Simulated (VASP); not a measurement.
## Zr2AlN (Zr/AlN/Zr): a layered stack

Wanted: work functions of both faces and the states inside the barrier.

Method: PBE; plane waves and PAW (Zr_sv, N, Al), in VASP 6.6.1.

## Step 1: Starting point

The cell holds 16 atoms: 8 Zr, 4 N and 4 Al. Its edges and angles: a = 3.130 Å, b = 3.130 Å, c = 44.886 Å, α = 90.0°, β = 90.0°, γ = 120.0°. It derives from  (Zr/AlN/Zr). Vacuum lies along c.

Coordinates:

```xyz
16
Lattice="3.1300 0.0000 0.0000 -1.5650 2.7107 0.0000 0.0000 0.0000 44.8857" Properties=species:S:1:pos:R:3
Zr    0.0000    0.0000    8.0000
Zr    0.0000    1.8071   10.6410
Zr    0.0000    0.0000   13.2820
Zr    0.0000    1.8071   15.9231
Zr    1.5650    0.9036   28.9626
Zr    0.0000    1.8071   31.6036
Zr    1.5650    0.9036   34.2446
Zr    0.0000    1.8071   36.8857
N     0.0000    1.8071   18.4331
N     1.5650    0.9036   20.9431
N     0.0000    1.8071   23.4531
N     1.5650    0.9036   25.9631
Al    1.5650    0.9036   19.0254
Al    0.0000    1.8071   21.5354
Al    1.5650    0.9036   24.0454
Al    0.0000    1.8071   26.5554
```

## Step 2: Relaxing the slab

All atoms relax at the fixed cell.

INCAR

```
SYSTEM = Zr2AlN
PREC = Normal
ENCUT = 400
EDIFF = 1E-05
NELM = 120
ISMEAR = -1
SIGMA = 0.1
LREAL = Auto
ALGO = Fast
GGA = PE
NBANDS = 80
LORBIT = 11
LWAVE = .FALSE.
LCHARG = .FALSE.
KPAR = 4
IBRION = 2
NSW = 60
ISIF = 2
EDIFFG = -0.03
POTIM = 0.4
MAXMIX = 40
IDIPOL = 3
LDIPOL = .TRUE.
DIPOL = 0.5 0.5 0.501
```

POSCAR

```
Zr2AlN
1.0
    3.1300000000      0.0000000000      0.0000000000
   -1.5650000000      2.7106595138      0.0000000000
    0.0000000000      0.0000000000     44.8856598768
Zr N Al
8 4 4
Direct
    0.0000000000      0.0000000000      0.1782306425
    0.3333333300      0.6666666700      0.2370695162
    0.0000000000      0.0000000000      0.2959083899
    0.3333333300      0.6666666700      0.3547472636
    0.6666666700      0.3333333300      0.6452527364
    0.3333333300      0.6666666700      0.7040916101
    0.6666666700      0.3333333300      0.7629304838
    0.3333333300      0.6666666700      0.8217693575
    0.3333333300      0.6666666700      0.4106671277
    0.6666666700      0.3333333300      0.4665869918
    0.3333333300      0.6666666700      0.5225068559
    0.6666666700      0.3333333300      0.5784267200
    0.6666666700      0.3333333300      0.4238642156
    0.3333333300      0.6666666700      0.4797840797
    0.6666666700      0.3333333300      0.5357039438
    0.3333333300      0.6666666700      0.5916238079
```

KPOINTS

```
Automatic mesh
0
Gamma
9 9 1
0 0 0
```

The projector-augmented-wave data sets are Zr_sv, N and Al (PBE family, release 64).

Run with:

```console
$ mpirun -np 4 vasp_std
```

The program printed:

```text
[banner, memory and clock lines left out]
running    4 mpi-ranks, on    1 nodes
 distrk:  each k-point on    1 cores,    4 groups
 distr:  one band on    1 cores,    1 groups

 POSCAR found type information on POSCAR ZrN Al
 POSCAR found :  3 types and      16 ions
 LDA part: xc-table for (Slater+PW92), standard interpolation
 POSCAR, INCAR and KPOINTS ok, starting setup
 FFT: planning ... GRIDC
 FFT: planning ... GRID_SOFT
 FFT: planning ... GRID
 WAVECAR not read
 entering main loop
       N       E                     dE             d eps       ncg     rms          rms(c)
DAV:   1     0.106467157132E+04    0.10647E+04   -0.58118E+04  2176   0.123E+03
DAV:   2    -0.172557346593E+02   -0.10819E+04   -0.10478E+04  2280   0.390E+02
DAV:   3    -0.124387204418E+03   -0.10713E+03   -0.10461E+03  2896   0.921E+01
DAV:   4    -0.137751326719E+03   -0.13364E+02   -0.13252E+02  3136   0.290E+01
DAV:   5    -0.139792788609E+03   -0.20415E+01   -0.20400E+01  2888   0.794E+00    0.346E+01
RMM:   6    -0.239002569759E+03   -0.99210E+02   -0.16104E+02  2423   0.227E+01    0.325E+01
RMM:   7    -0.959582045519E+03   -0.72058E+03   -0.13715E+02  2642   0.344E+01    0.346E+01
RMM:   8    -0.646381921220E+03    0.31320E+03   -0.14515E+02  2513   0.242E+01    0.468E+01
RMM:   9    -0.279428314767E+03    0.36695E+03   -0.89031E+01  2424   0.164E+01    0.303E+01
RMM:  10    -0.209947844287E+03    0.69480E+02   -0.12122E+01  2225   0.686E+00    0.265E+01
RMM:  11    -0.151484767689E+03    0.58463E+02   -0.10897E+01  2373   0.508E+00    0.191E+01
RMM:  12    -0.164702275328E+03   -0.13218E+02   -0.58104E+00  2459   0.337E+00    0.261E+01
RMM:  13    -0.133118143803E+03    0.31584E+02   -0.29036E+00  2478   0.276E+00    0.138E+01
RMM:  14    -0.128621638913E+03    0.44965E+01   -0.11947E+00  2608   0.171E+00    0.972E+00
RMM:  15    -0.178525564389E+03   -0.49904E+02   -0.11508E+01  2587   0.347E+00    0.244E+01
RMM:  16    -0.139875429828E+03    0.38650E+02   -0.38036E+00  2593   0.280E+00    0.154E+01
RMM:  17    -0.131633707971E+03    0.82417E+01   -0.51647E-01  2655   0.129E+00    0.117E+01
RMM:  18    -0.134160357462E+03   -0.25266E+01   -0.19033E-01  2923   0.624E-01    0.134E+01
RMM:  19    -0.131063701871E+03    0.30967E+01   -0.50244E-01  2615   0.999E-01    0.118E+01
RMM:  20    -0.125446485117E+03    0.56172E+01   -0.91143E-01  2759   0.144E+00    0.573E+00
RMM:  21    -0.126063803614E+03   -0.61732E+00   -0.31394E-01  2712   0.114E+00    0.635E+00
RMM:  22    -0.125022113581E+03    0.10417E+01   -0.43174E-01  2704   0.107E+00    0.373E+00
RMM:  23    -0.124856830762E+03    0.16528E+00   -0.12200E-01  2704   0.741E-01    0.297E+00
RMM:  24    -0.124772202855E+03    0.84628E-01   -0.61356E-02  2688   0.530E-01    0.235E+00
RMM:  25    -0.124749812587E+03    0.22390E-01   -0.37124E-02  2711   0.460E-01    0.195E+00
RMM:  26    -0.124893109018E+03   -0.14330E+00   -0.83307E-02  2848   0.694E-01    0.220E+00
RMM:  27    -0.124792582817E+03    0.10053E+00   -0.15489E-02  3113   0.272E-01    0.171E+00
RMM:  28    -0.124712660742E+03    0.79922E-01   -0.62325E-03  3036   0.173E-01    0.119E+00
RMM:  29    -0.124730910314E+03   -0.18250E-01   -0.16331E-02  2887   0.254E-01    0.133E+00
RMM:  30    -0.124671769818E+03    0.59140E-01   -0.96924E-03  2943   0.180E-01    0.737E-01
RMM:  31    -0.124652587047E+03    0.19183E-01   -0.51335E-03  3053   0.124E-01    0.393E-01
WARNING in EDDRMM: call to ZHEGV failed, returncode =   6  3     53
RMM:  32    -0.124651792468E+03    0.79458E-03   -0.15898E-03  3061   0.826E-02    0.354E-01
RMM:  33    -0.124646368017E+03    0.54245E-02   -0.15618E-03  2959   0.680E-02    0.948E-02
RMM:  34    -0.124646229711E+03    0.13831E-03   -0.43772E-04  2772   0.525E-02    0.735E-02
RMM:  35    -0.124646168618E+03    0.61093E-04   -0.24536E-04  2621   0.356E-02    0.551E-02
RMM:  36    -0.124646193009E+03   -0.24391E-04   -0.13789E-04  2365   0.265E-02    0.531E-02
RMM:  37    -0.124646163500E+03    0.29509E-04   -0.80235E-05  2005   0.204E-02    0.350E-02
RMM:  38    -0.124646152655E+03    0.10846E-04   -0.68958E-05  2162   0.196E-02    0.134E-02
RMM:  39    -0.124646169357E+03   -0.16703E-04   -0.26560E-05  1483   0.127E-02    0.179E-02
RMM:  40    -0.124646178867E+03   -0.95095E-05   -0.27997E-05  1420   0.109E-02
   1 F= -.12464618E+03 E0= -.12444654E+03  d E =-.124646E+03
 curvature:   0.00 expect dE= 0.000E+00 dE for cont linesearch  0.000E+00
 trial: gam= 0.00000 g(F)=  0.288E+00 g(S)=  0.000E+00 ort = 0.000E+00 (trialstep = 0.100E+01)
 search vector abs. value=  0.288E+00
 bond charge predicted
       N       E                     dE             d eps       ncg     rms          rms(c)
DAV:   1    -0.124745772178E+03   -0.99603E-01   -0.47876E+01  2104   0.247E+01    0.136E+00
RMM:   2    -0.125053706001E+03   -0.30793E+00   -0.16136E+00  2118   0.368E+00    0.194E+00
RMM:   3    -0.124941871158E+03    0.11183E+00   -0.24137E-01  2438   0.137E+00    0.122E+00
RMM:   4    -0.125049263659E+03   -0.10739E+00   -0.63535E-02  2667   0.615E-01    0.189E+00
RMM:   5    -0.124908142938E+03    0.14112E+00   -0.15841E-02  2700   0.337E-01    0.787E-01
RMM:   6    -0.124896229659E+03    0.11913E-01   -0.10151E-02  2718   0.248E-01    0.594E-01
RMM:   7    -0.124884603571E+03    0.11626E-01   -0.11720E-02  2752   0.218E-01    0.293E-01
RMM:   8    -0.124882127944E+03    0.24756E-02   -0.38248E-03  2954   0.127E-01    0.161E-01
RMM:   9    -0.124881966114E+03    0.16183E-03   -0.11733E-03  3014   0.787E-02    0.107E-01
WARNING in EDDRMM: call to ZHEGV failed, returncode =   8  4     46
RMM:  10    -0.124881908160E+03    0.57954E-04   -0.54835E-04  2776   0.515E-02    0.766E-02
RMM:  11    -0.124881876398E+03    0.31762E-04   -0.31627E-04  2548   0.398E-02    0.447E-02
WARNING in EDDRMM: call to ZHEGV failed, returncode =   8  4     19
WARNING in EDDRMM: call to ZHEGV failed, returncode =   8  4      9
RMM:  12    -0.124881940807E+03   -0.64409E-04   -0.15948E-04  2205   0.298E-02    0.497E-02
RMM:  13    -0.124881931485E+03    0.93219E-05   -0.10888E-04  1980   0.236E-02    0.359E-02
WARNING in EDDRMM: call to ZHEGV failed, returncode =   8  4     15
RMM:  14    -0.124881922084E+03    0.94006E-05   -0.10225E-04  2142   0.231E-02    0.560E-03
WARNING in EDDRMM: call to ZHEGV failed, returncode =   8  4     26
RMM:  15    -0.124881928038E+03   -0.59535E-05   -0.49648E-05  1588   0.163E-02
   2 F= -.12488193E+03 E0= -.12468588E+03  d E =-.235749E+00
[... from here on, the cycles between the ionic steps are left out ...]
   3 F= -.12500019E+03 E0= -.12481338E+03  d E =-.354015E+00
[...]
WARNING in EDDRMM: call to ZHEGV failed, returncode =   8  4     19
   4 F= -.12500426E+03 E0= -.12481573E+03  d E =-.358086E+00
[...]
WARNING in EDDRMM: call to ZHEGV failed, returncode =   6  3     49
   5 F= -.12510182E+03 E0= -.12492030E+03  d E =-.975561E-01
   6 F= -.12510220E+03 E0= -.12492031E+03  d E =-.979346E-01
   7 F= -.12513386E+03 E0= -.12495244E+03  d E =-.316588E-01
   8 F= -.12513413E+03 E0= -.12495277E+03  d E =-.319326E-01
[...]
WARNING in EDDRMM: call to ZHEGV failed, returncode =   6  3     59
   9 F= -.12514279E+03 E0= -.12496179E+03  d E =-.865878E-02
  10 F= -.12514294E+03 E0= -.12496201E+03  d E =-.880477E-02
[...]
WARNING in EDDRMM: call to ZHEGV failed, returncode =   8  4     29
  11 F= -.12514969E+03 E0= -.12496904E+03  d E =-.675658E-02
  12 F= -.12515031E+03 E0= -.12496986E+03  d E =-.737157E-02
  13 F= -.12515350E+03 E0= -.12497309E+03  d E =-.318922E-02
[...]
WARNING in EDDRMM: call to ZHEGV failed, returncode =   8  4     64
  14 F= -.12515403E+03 E0= -.12497360E+03  d E =-.372156E-02
  15 F= -.12515647E+03 E0= -.12497577E+03  d E =-.243524E-02
  16 F= -.12515672E+03 E0= -.12497594E+03  d E =-.268982E-02
  17 F= -.12515839E+03 E0= -.12497712E+03  d E =-.166957E-02
[...]
WARNING in EDDRMM: call to ZHEGV failed, returncode =   6  3     50
  18 F= -.12515873E+03 E0= -.12497716E+03  d E =-.200966E-02
  19 F= -.12516001E+03 E0= -.12497798E+03  d E =-.127621E-02
[...]
WARNING in EDDRMM: call to ZHEGV failed, returncode =   8  4     24
  20 F= -.12516010E+03 E0= -.12497788E+03  d E =-.137194E-02
  21 F= -.12516116E+03 E0= -.12497871E+03  d E =-.106322E-02
[...]
WARNING in EDDRMM: call to ZHEGV failed, returncode =   6  3     19
  22 F= -.12516184E+03 E0= -.12497908E+03  d E =-.173760E-02
  23 F= -.12516335E+03 E0= -.12498062E+03  d E =-.150836E-02
[...]
WARNING in EDDRMM: call to ZHEGV failed, returncode =   8  4     49
[...]
WARNING in EDDRMM: call to ZHEGV failed, returncode =   6  3     13
  24 F= -.12516411E+03 E0= -.12498141E+03  d E =-.226741E-02
  25 F= -.12516512E+03 E0= -.12498253E+03  d E =-.101017E-02
  26 F= -.12516535E+03 E0= -.12498284E+03  d E =-.124722E-02
  27 F= -.12516544E+03 E0= -.12498297E+03  d E =-.822617E-04
 trial-energy change:   -0.000082  1 .order   -0.000088   -0.000491    0.000315
 step:   0.9502(harm=  0.9502)  dis= 0.00255  next Energy=  -125.165503 (dE=-0.150E-03)
 bond charge predicted
       N       E                     dE             d eps       ncg     rms          rms(c)
DAV:   1    -0.125165476076E+03   -0.43161E-04   -0.24620E-02  2080   0.660E-01    0.283E-02
RMM:   2    -0.125165499986E+03   -0.23910E-04   -0.49648E-04  1888   0.918E-02    0.137E-02
RMM:   3    -0.125165504972E+03   -0.49855E-05   -0.62924E-05  1671   0.244E-02
  28 F= -.12516550E+03 E0= -.12498301E+03  d E =-.151258E-03
 curvature:  -0.83 expect dE=-0.775E-04 dE for cont linesearch -0.404E-06
 trial: gam= 0.34005 g(F)=  0.933E-04 g(S)=  0.000E+00 ort = 0.164E-04 (trialstep = 0.144E+01)
 search vector abs. value=  0.168E-03
 reached required accuracy - stopping structural energy minimisation
```

Run time: 15 min. Hardware: 4 MPI ranks of AMD EPYC 7R43, shared host; peak memory 1.3 GiB; 59 min of CPU time.

The logs omit lines about the potential files and the build; timing stands in the text.

Parts of OUTCAR (step 2):

```text
ion  position               nearest neighbor table
   1  0.000  0.000  0.178-   2 3.20   2 3.20   2 3.20
   2  0.333  0.667  0.237-   3 3.20   1 3.20   3 3.20   1 3.20   3 3.20   1 3.20
   3  0.000  0.000  0.296-   2 3.20   4 3.20   2 3.20   4 3.20   2 3.20   4 3.20
   4  0.333  0.667  0.355-   9 2.51   3 3.20   3 3.20   3 3.20  13 3.59  13 3.59  13 3.59
   5  0.667  0.333  0.645-  16 3.01  16 3.01  16 3.01   6 3.20   6 3.20   6 3.20
   6  0.333  0.667  0.704-   5 3.20   7 3.20   5 3.20   7 3.20   5 3.20   7 3.20
   7  0.667  0.333  0.763-   6 3.20   8 3.20   6 3.20   8 3.20   6 3.20   8 3.20
   8  0.333  0.667  0.822-   7 3.20   7 3.20   7 3.20
   9  0.333  0.667  0.411-  13 1.90  13 1.90  13 1.90   4 2.51
  10  0.667  0.333  0.467-  14 1.90  14 1.90  14 1.90  13 1.92
  11  0.333  0.667  0.523-  15 1.90  15 1.90  15 1.90  14 1.92
  12  0.667  0.333  0.578-  16 1.90  16 1.90  16 1.90  15 1.92
  13  0.667  0.333  0.424-   9 1.90   9 1.90   9 1.90  10 1.92  14 3.09  14 3.09  14 3.09   4 3.59
                             4 3.59   4 3.59
  14  0.333  0.667  0.480-  10 1.90  10 1.90  10 1.90  11 1.92  15 3.09  13 3.09  15 3.09  13 3.09
                            15 3.09  13 3.09
  15  0.667  0.333  0.536-  11 1.90  11 1.90  11 1.90  12 1.92  14 3.09  16 3.09  16 3.09  14 3.09
                            16 3.09  14 3.09
  16  0.333  0.667  0.592-  12 1.90  12 1.90  12 1.90   5 3.01   5 3.01   5 3.01  15 3.09  15 3.09
                            15 3.09

  LATTYP: Found a hexagonal cell.
 ALAT       =     3.1300000000
 C/A-ratio  =    14.3404664143

 Subroutine GETGRP returns: Found  6 space group operations
 (whereof  6 operations were pure point group operations)

The static configuration has the point symmetry C_3v.

 Found     12 irreducible k-points:

   k-points           NKPTS =     12   k-points in BZ     NKDIM =     12   number of bands    NBANDS=     80

   dimension x,y,z NGX =    16 NGY =   16 NGZ =  224
   dimension x,y,z NGXF=    32 NGYF=   32 NGZF=  448

   ENCUT  =  400.0 eV  29.40 Ry    5.42 a.u.   5.10  5.10 73.20*2*pi/ulx,y,z

   NELECT =     128.0000    total number of electrons

 k-points in reciprocal lattice and weights: Automatic mesh
   0.00000000  0.00000000  0.00000000       0.012
   0.11111111  0.00000000  0.00000000       0.074
   0.22222222 -0.00000000  0.00000000       0.074
   0.33333333  0.00000000  0.00000000       0.074
   0.44444444 -0.00000000  0.00000000       0.074
   0.11111111  0.11111111  0.00000000       0.074
   0.22222222  0.11111111  0.00000000       0.148
   0.33333333  0.11111111  0.00000000       0.148
   0.44444444  0.11111111  0.00000000       0.074
   0.22222222  0.22222222  0.00000000       0.074
   0.33333333  0.22222222  0.00000000       0.148
   0.33333333  0.33333333  0.00000000       0.025

 dipolmoment           0.000000      0.000000     -0.002183 electrons x Angstroem

 average (electrostatic) potential at core
       1 -78.6723       2 -78.3509       3 -78.4260       4 -78.6251       5 -78.4895
       6 -78.3754       7 -78.3716       8 -78.6966       9 -63.5426      10 -63.2581
      11 -63.1878      12 -63.2306      13 -75.1529      14 -74.9962      15 -74.9541
      16 -74.8522

 E-fermi :   4.9811

 k-point     1 :       0.0000    0.0000    0.0000
  band No.  band energies     occupation
    ...
     56       2.7007      2.00000
     57       4.6464      1.93203
     58       4.6892      1.89756
     59       4.7976      1.72480
     60       4.8584      1.54649
     61       5.1806      0.23941
     62       5.3456      0.05093
     63       5.3661      0.04167
     64       5.7984      0.00056
     65       5.8134      0.00049
    ...

 k-point     2 :       0.1111    0.0000    0.0000
  band No.  band energies     occupation
    ...
     56       2.6426      2.00000
     57       4.5602      1.97072
     58       4.5894      1.96098
     59       4.7040      1.88215
     60       4.7728      1.77856
     61       5.1070      0.44217
     62       5.1612      0.28348
     63       5.2107      0.18286
     64       5.4109      0.02682
     65       5.4376      0.02060
    ...

 k-point     3 :       0.2222   -0.0000    0.0000
  band No.  band energies     occupation
    ...
     61       4.4820      1.98649
     62       4.7095      1.87596
     63       4.8636      1.52800
     64       4.8874      1.43698
     65       5.0290      0.76493
     66       5.1171      0.40843
     67       5.2524      0.12436
     68       5.6145      0.00354
     69       5.6332      0.00294
     70       5.6415      0.00271
    ...

  Total        1.7108566      1.7108566     -2.6991455     -0.0000000     -0.0000000     -0.0000000
  in kB        7.1977587      7.1977587    -11.3555968     -0.0000000     -0.0000000     -0.0000000
  external PRESSURE =       1.0133068 kB  Pullay stress =       0.0000000 kB

  energy-cutoff  :      400.00
  volume of cell :      380.83
      direct lattice vectors                 reciprocal lattice vectors
     3.130000000  0.000000000  0.000000000     0.319488818  0.184456955  0.000000000
    -1.565000000  2.710659514  0.000000000     0.000000000  0.368913910  0.000000000
     0.000000000  0.000000000 44.885659877     0.000000000  0.000000000  0.022278830

 POSITION                                       TOTAL-FORCE (eV/Angst)
 -----------------------------------------------------------------------------------
     -1.56500      2.71066      8.15320         0.000000      0.000000      0.021262
     -0.00000      1.80711     10.67704        -0.000000      0.000000      0.005336
      0.00000      0.00000     13.35249         0.000000      0.000000     -0.000327
     -0.00000      1.80711     16.21112         0.000000      0.000000     -0.012420
      1.56500      0.90355     28.97900         0.000000      0.000000      0.009773
     -0.00000      1.80711     31.62259         0.000000      0.000000     -0.013780
      1.56500      0.90355     34.34208         0.000000      0.000000     -0.018384
     -0.00000      1.80711     36.86617        -0.000000      0.000000     -0.000851
     -0.00000      1.80711     18.35239        -0.000000      0.000000     -0.007177
      1.56500      0.90355     20.84777         0.000000      0.000000     -0.007390
     -0.00000      1.80711     23.36158         0.000000      0.000000     -0.013466
      1.56500      0.90355     25.87596        -0.000000      0.000000      0.016453
      1.56500      0.90355     18.93435        -0.000000      0.000000      0.012181
     -0.00000      1.80711     21.44787         0.000000     -0.000000      0.018785
      1.56500      0.90355     23.96525        -0.000000      0.000000     -0.009908
     -0.00000      1.80711     26.50773         0.000000      0.000000     -0.000088
 -----------------------------------------------------------------------------------
    total drift:                                0.000083      0.000012     -0.000541

  FREE ENERGIE OF THE ION-ELECTRON SYSTEM (eV)
  ---------------------------------------------------
  free  energy   TOTEN  =      -125.1655049716 eV

  energy  without entropy=     -124.8005216283  energy(sigma->0) =     -124.98301330

 reached required accuracy - stopping structural energy minimisation

 vacuum level on the upper side and lower side of the slab         9.054         9.126

 total charge
# of ion       s       p       d       tot
------------------------------------------
    1        2.249   5.931   1.691   9.871
    2        2.241   5.960   1.690   9.891
    3        2.232   5.953   1.660   9.846
    4        2.229   5.966   1.680   9.875
    5        2.226   5.966   1.638   9.830
    6        2.235   5.958   1.673   9.867
    7        2.239   5.960   1.685   9.884
    8        2.248   5.931   1.692   9.871
    9        1.249   2.541   0.000   3.790
   10        1.236   2.572   0.000   3.808
   11        1.236   2.571   0.000   3.807
   12        1.243   2.548   0.000   3.790
   13        0.363   0.431   0.000   0.793
   14        0.366   0.429   0.000   0.795
   15        0.366   0.426   0.000   0.792
   16        0.373   0.414   0.000   0.787
--------------------------------------------------
tot         24.330  59.557  13.409  97.297

[... 3 further parts left out ...]
```

CONTCAR:

```
Zr2AlN
   1.00000000000000
     3.1299999999999999    0.0000000000000000    0.0000000000000000
    -1.5649999999999999    2.7106595138000000    0.0000000000000000
     0.0000000000000000    0.0000000000000000   44.8856598767999984
  Zr              N               Al
     8     4     4
Direct
     0.0000000000000000    1.0000000000000000    0.1816438659112343
     0.3333333300000021    0.6666666699999979    0.2378719863566404
     0.0000000000000000    0.0000000000000000    0.2974779524345246
     0.3333333300000021    0.6666666699999979    0.3611648890640607
     0.6666666699999979    0.3333333300000021    0.6456182387855630
     0.3333333300000021    0.6666666699999979    0.7045142861122049
     0.6666666699999979    0.3333333300000021    0.7651012833212694
     0.3333333300000021    0.6666666699999979    0.8213351571625896
     0.3333333300000021    0.6666666699999979    0.4088697479761767
     0.6666666699999979    0.3333333300000021    0.4644638838486826
     0.3333333300000021    0.6666666699999979    0.5204686199005942
     0.6666666699999979    0.3333333300000021    0.5764861402360177
     0.6666666699999979    0.3333333300000021    0.4218352727639409
     0.3333333300000021    0.6666666699999979    0.4778333991883167
     0.6666666699999979    0.3333333300000021    0.5339177189092077
     0.3333333300000021    0.6666666699999979    0.5905613004289820
```

The run keeps the 6 symmetry operations of its start, so it cannot find a distortion of lower symmetry.

[end of part 1 of 3]

[Lines on the potential files, build, host, timing and source positions are cut from VASP's logs without a mark.]

[Logs are printed without paths, hosts, clocks, repeated set-up lines and the standing remarks that a program may print on its own settings, such as how far it seeks lower states.]

[Hosts, paths, dates, database ids (printed as entryN), source tags and the programs' standing remarks are cut or masked in the printed files.]

[Runs that stopped without an error message from VASP are left out.]

[In band tables of VASP the shares of atoms and orbitals are scaled to a sum of 1 inside the atoms' spheres.]
